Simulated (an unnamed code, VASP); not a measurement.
# AlHNF (H-AlN-F chair bilayer, AB): VASP beside the unnamed code

Aim: how closely do two programs agree when they are given the same cell, functional and k mesh?

Main program and level: unnamed code; plane waves, with VASP 6.6.1 beside it; band structure at PBE.

## Step 1: Starting point

The cell holds 8 atoms: 2 F, 2 N, 2 Al and 2 H. Cell: a = 3.193 Å, b = 3.193 Å, c = 27.380 Å, α = 90.0°, β = 90.0°, γ = 120.0°. Vacuum lies along c.

## Step 2: VASP: band structure, PBE

The same path points are solved in both programs, so levels can be compared one by one.

Lines of VASP's logs that name or quote its potential files are left out.

INCAR

```
SYSTEM = AlHNF
PREC = Normal
ENCUT = 520
EDIFF = 1E-06
NELM = 120
ISMEAR = -1
SIGMA = 0.05
LREAL = .FALSE.
ALGO = Fast
GGA = PE
NBANDS = 36
LORBIT = 11
LWAVE = .FALSE.
LCHARG = .TRUE.
IDIPOL = 3
LDIPOL = .TRUE.
DIPOL = 0.5 0.5 0.498
LVHAR = .TRUE.
LVACPOTAV = .TRUE.
LELF = .TRUE.
NEDOS = 1500
```

POSCAR

```
AlHNF
1.0
    3.1934138176      0.0000000000      0.0000000000
   -1.5967069088      2.7655774909      0.0000000000
    0.0000000000      0.0000000000     27.3800000000
F N Al H
2 2 2 2
Direct
    0.6666666667      0.3333333333      0.3232560544
    0.0000000000      0.0000000000      0.5403256715
    0.6666666667      0.3333333333      0.3777733200
    0.0000000000      0.0000000000      0.5948606790
    0.3333333333      0.6666666667      0.3990935573
    0.6666666667      0.3333333333      0.6161843780
    0.3333333333      0.6666666667      0.4569381835
    0.6666666667      0.3333333333      0.6740371118
```

KPOINTS

```
Automatic mesh
0
Gamma
12 12 1
0 0 0
```

KPOINTS_OPT

```
Line mode
14
Line-mode
Reciprocal
  0.00000000   0.00000000   0.00000000 GAMMA
  0.50000000   0.00000000   0.00000000 M

  0.50000000   0.00000000   0.00000000 M
  0.33333333   0.33333333   0.00000000 K

  0.33333333   0.33333333   0.00000000 K
  0.00000000   0.00000000   0.00000000 GAMMA
```

Potentials, in the order of the species: F, N, Al and H (PBE family, release 64).

The run is started by

```
$ mpirun -np 4 vasp_std
```

Numbers of over 12 decimals in the logs are rounded to 6 here.

Output:

```text
[banner, memory and clock lines left out]
running    4 mpi-ranks, on    1 nodes
 distrk:  each k-point on    4 cores,    1 groups
 distr:  one band on    1 cores,    4 groups

 POSCAR found type information on POSCAR F N AlH
 POSCAR found :  4 types and       8 ions
 LDA part: xc-table for (Slater+PW92), standard interpolation
 POSCAR, INCAR and KPOINTS ok, starting setup
 FFT: planning ... GRIDC
 FFT: planning ... GRID_SOFT
 FFT: planning ... GRID
 WAVECAR not read
 entering main loop
       N       E                     dE             d eps       ncg     rms          rms(c)
DAV:   1     0.219139130860E+03    0.21914E+03   -0.12162E+04  1368   0.697E+02
DAV:   2    -0.136831262556E+02   -0.23282E+03   -0.20999E+03  1856   0.178E+02
DAV:   3    -0.406807041011E+02   -0.26998E+02   -0.26550E+02  1740   0.646E+01
DAV:   4    -0.411129121258E+02   -0.43221E+00   -0.43182E+00  1588   0.102E+01
DAV:   5    -0.411189599961E+02   -0.60479E-02   -0.60477E-02  1676   0.110E+00    0.126E+01
RMM:   6    -0.382843086759E+02    0.28347E+01   -0.32492E+00  1547   0.657E+00    0.603E+00
RMM:   7    -0.379189864035E+02    0.36532E+00   -0.10035E+00  1658   0.456E+00    0.270E+00
RMM:   8    -0.378951726930E+02    0.23814E-01   -0.12153E-01  1727   0.156E+00    0.104E+00
RMM:   9    -0.378985388401E+02   -0.33661E-02   -0.19440E-02  1623   0.793E-01    0.239E-01
RMM:  10    -0.378986790778E+02   -0.14024E-03   -0.25160E-03  1716   0.277E-01    0.816E-02
RMM:  11    -0.378986804778E+02   -0.14000E-05   -0.78368E-04  1791   0.142E-01    0.485E-02
RMM:  12    -0.378986376252E+02    0.42853E-04   -0.17104E-04  1845   0.583E-02    0.137E-02
RMM:  13    -0.378987374103E+02   -0.99785E-04   -0.58591E-05  1844   0.329E-02    0.153E-02
RMM:  14    -0.378988409094E+02   -0.10350E-03   -0.23586E-05  1883   0.192E-02    0.460E-03
RMM:  15    -0.378989049034E+02   -0.63994E-04   -0.48654E-06  1831   0.916E-03    0.253E-03
RMM:  16    -0.378989600599E+02   -0.55156E-04   -0.27060E-06  1687   0.533E-03    0.170E-03
RMM:  17    -0.378989866689E+02   -0.26609E-04   -0.70385E-07  1625   0.302E-03    0.170E-03
RMM:  18    -0.378990028444E+02   -0.16176E-04   -0.34489E-07  1594   0.188E-03    0.979E-04
RMM:  19    -0.378990072586E+02   -0.44142E-05   -0.96544E-08  1512   0.117E-03    0.778E-04
RMM:  20    -0.378990098045E+02   -0.25458E-05   -0.16808E-08  1299   0.650E-04    0.660E-04
RMM:  21    -0.378990109949E+02   -0.11905E-05   -0.17791E-08  1312   0.704E-04    0.657E-04
RMM:  22    -0.378990115767E+02   -0.58177E-06   -0.12799E-09  1184   0.485E-04
|                                                                             |
|           W    W    AA    RRRRR   N    N  II  N    N   GGGG   !!!           |
|           W    W   A  A   R    R  NN   N  II  NN   N  G    G  !!!           |
|           W    W  A    A  R    R  N N  N  II  N N  N  G       !!!           |
|           W WW W  AAAAAA  RRRRR   N  N N  II  N  N N  G  GGG   !            |
|           WW  WW  A    A  R   R   N   NN  II  N   NN  G    G                |
|           W    W  A    A  R    R  N    N  II  N    N   GGGG   !!!           |
|                                                                             |
|     Did not find any points to average over, which means that no vacuum     |
|     field-free region was found. Please increase the size of  your cell     |
|     in the dimension of the dipole correction to obtain accurate            |
|     workfunction values.                                                    |
|                                                                             |

   1 F= -.37899012E+02 E0= -.37899012E+02  d E =-.719057E-10
 Start KPOINTS_OPT (optional k-point list driver)
k-point batch [1-19\42]
       N       E                     dE             ncg
DAV:   1    -0.222782337627E+04   -0.15921E+05     1368
DAV:   2    -0.649301845375E+04   -0.42652E+04     1800
DAV:   3    -0.701835743794E+04   -0.52534E+03     1804
DAV:   4    -0.702696643655E+04   -0.86090E+01     1620
DAV:   5    -0.702709557731E+04   -0.12914E+00     1764
DAV:   6    -0.702709807495E+04   -0.24976E-02     1640
DAV:   7    -0.702709818717E+04   -0.11222E-03     1896
DAV:   8    -0.702709818874E+04   -0.15629E-05     1416
DAV:   9    -0.702709818881E+04   -0.77994E-07      956
[...]
k-point batch [39-42\42]
       N       E                     dE             ncg
DAV:   1     0.147138806775E+05   -0.58780E+03      288
DAV:   2     0.137917340276E+05   -0.92215E+03      348
DAV:   3     0.136675145003E+05   -0.12422E+03      360
DAV:   4     0.136655439677E+05   -0.19705E+01      316
DAV:   5     0.136655100024E+05   -0.33965E-01      368
DAV:   6     0.136655093549E+05   -0.64753E-03      344
DAV:   7     0.136655093257E+05   -0.29116E-04      416
DAV:   8     0.136655093257E+05   -0.45475E-07      256
```

Hardware: 4 MPI ranks of AMD EPYC 7R13 (Zen 3), shared host.

From OUTCAR (step 2):

```text
ion  position               nearest neighbor table
   1  0.667  0.333  0.323-   3 1.49
   2  0.000  0.000  0.540-   4 1.49
   3  0.667  0.333  0.378-   1 1.49   5 1.93   5 1.93   5 1.93
   4  0.000  0.000  0.595-   2 1.49   6 1.93   6 1.93   6 1.93
   5  0.333  0.667  0.399-   7 1.58   3 1.93   3 1.93   3 1.93
   6  0.667  0.333  0.616-   8 1.58   4 1.93   4 1.93   4 1.93
   7  0.333  0.667  0.457-   5 1.58
   8  0.667  0.333  0.674-   6 1.58

  LATTYP: Found a hexagonal cell.
 ALAT       =     3.1934138176
 C/A-ratio  =     8.5738966397

 Subroutine GETGRP returns: Found  6 space group operations
 (whereof  6 operations were pure point group operations)

The static configuration has the point symmetry C_3v.

 Found     19 irreducible k-points:

   k-points           NKPTS =     19   k-points in BZ     NKDIM =     19   number of bands    NBANDS=     36

   dimension x,y,z NGX =    18 NGY =   18 NGZ =  160
   dimension x,y,z NGXF=    36 NGYF=   36 NGZF=  320

   ENCUT  =  520.0 eV  38.22 Ry    6.18 a.u.   5.94  5.94 50.91*2*pi/ulx,y,z

   NELECT =      32.0000    total number of electrons

 k-points in reciprocal lattice and weights: Automatic mesh
   0.00000000  0.00000000  0.00000000       0.007
   0.08333333  0.00000000  0.00000000       0.042
   0.16666667  0.00000000  0.00000000       0.042
   0.25000000  0.00000000  0.00000000       0.042
   0.33333333  0.00000000  0.00000000       0.042
   0.41666667  0.00000000  0.00000000       0.042
   0.50000000  0.00000000  0.00000000       0.021
   0.08333333  0.08333333  0.00000000       0.042
   0.16666667  0.08333333  0.00000000       0.083
[...]
0.33333333  0.25000000  0.00000000       0.083
   0.33333333  0.33333333  0.00000000       0.014

 dipolmoment           0.000000      0.000000     -0.016403 electrons x Angstroem

 average (electrostatic) potential at core
       1 -83.6228       2 -83.8033       3 -72.8839       4 -73.0521       5 -82.6601
       6 -82.8327       7 -37.7040       8 -37.8608

 E-fermi :  -3.3666

 k-point     1 :       0.0000    0.0000    0.0000
  band No.  band energies     occupation
    ...
     12      -6.5578      2.00000
     13      -5.0354      2.00000
     14      -5.0353      2.00000
     15      -4.8584      2.00000
     16      -4.8583      2.00000
     17      -1.3900      0.00000
     18      -1.0586      0.00000
     19       0.5946      0.00000
     20       0.9373      0.00000
     21       2.9204      0.00000
    ...

 k-point     2 :       0.0833    0.0000    0.0000
  band No.  band energies     occupation
    ...
     12      -6.5280      2.00000
     13      -5.1981      2.00000
     14      -5.0727      2.00000
     15      -5.0197      2.00000
     16      -4.8956      2.00000
     17      -1.2685      0.00000
     18      -0.9157      0.00000
     19       0.8200      0.00000
     20       1.1418      0.00000
     21       3.0277      0.00000
    ...

 k-point     3 :       0.1667    0.0000    0.0000
  band No.  band energies     occupation
    ...
     12      -6.4902      2.00000
     13      -5.4992      2.00000
     14      -5.3132      2.00000
     15      -5.1702      2.00000
     16      -4.9927      2.00000
     17      -1.0213      0.00000
     18      -0.6659      0.00000
     19       1.3783      0.00000
     20       1.6653      0.00000
     21       3.2969      0.00000
    ...

  Total        0.0597492      0.0597492      0.0634910      0.0000000      0.0000000     -0.0000000
  in kB        0.3958840      0.3958840      0.4206766      0.0000000      0.0000000     -0.0000000
  external PRESSURE =       0.4041482 kB  Pullay stress =       0.0000000 kB

  energy-cutoff  :      520.00
  volume of cell :      241.81
      direct lattice vectors                 reciprocal lattice vectors
     3.193413818  0.000000000  0.000000000     0.313144508  0.180794066  0.000000000
    -1.596706909  2.765577491  0.000000000     0.000000000  0.361588132  0.000000000
     0.000000000  0.000000000 27.380000000     0.000000000  0.000000000  0.036523009

 POSITION                                       TOTAL-FORCE (eV/Angst)
 -----------------------------------------------------------------------------------
      1.59671      0.92186      8.85075         0.000000     -0.000000     -0.009749
      0.00000      0.00000     14.79412         0.000000      0.000000      0.008968
      1.59671      0.92186     10.34343        -0.000000     -0.000000     -0.005269
      0.00000      0.00000     16.28729        -0.000000     -0.000000      0.013859
     -0.00000      1.84372     10.92718         0.000000     -0.000000     -0.014464
      1.59671      0.92186     16.87113         0.000000      0.000000      0.003848
     -0.00000      1.84372     12.51097         0.000000     -0.000000     -0.007895
      1.59671      0.92186     18.45514         0.000000     -0.000000      0.010702
 -----------------------------------------------------------------------------------
    total drift:                                0.000028      0.000027      0.001613

  FREE ENERGIE OF THE ION-ELECTRON SYSTEM (eV)
  ---------------------------------------------------
  free  energy   TOTEN  =       -37.8990115767 eV

  energy  without entropy=      -37.8990115766  energy(sigma->0) =      -37.89901158

 vacuum level on the upper side and lower side of the slab         3.172         3.508

 total charge
# of ion       s       p       d       tot
------------------------------------------
    1        1.755   4.236   0.000   5.991
    2        1.756   4.236   0.000   5.992
    3        1.245   2.456   0.000   3.701
    4        1.245   2.456   0.000   3.701
    5        0.387   0.430   0.000   0.817
    6        0.386   0.430   0.000   0.816
    7        0.547   0.007   0.000   0.554
    8        0.547   0.007   0.000   0.554
--------------------------------------------------
tot          7.868  14.259   0.000  22.127

[... 3 further parts left out ...]
```

(Part 1 of 2 ends here.)

[Lines on the potential files, build, host, timing and source positions are cut from VASP's logs without a mark.]

[Logs are printed without paths, hosts, clocks, repeated set-up lines and the standing remarks that a program may print on its own settings, such as how far it seeks lower states.]

[Hosts, paths, dates, database ids (printed as entryN), source tags and the programs' standing remarks are cut or masked in the printed files.]
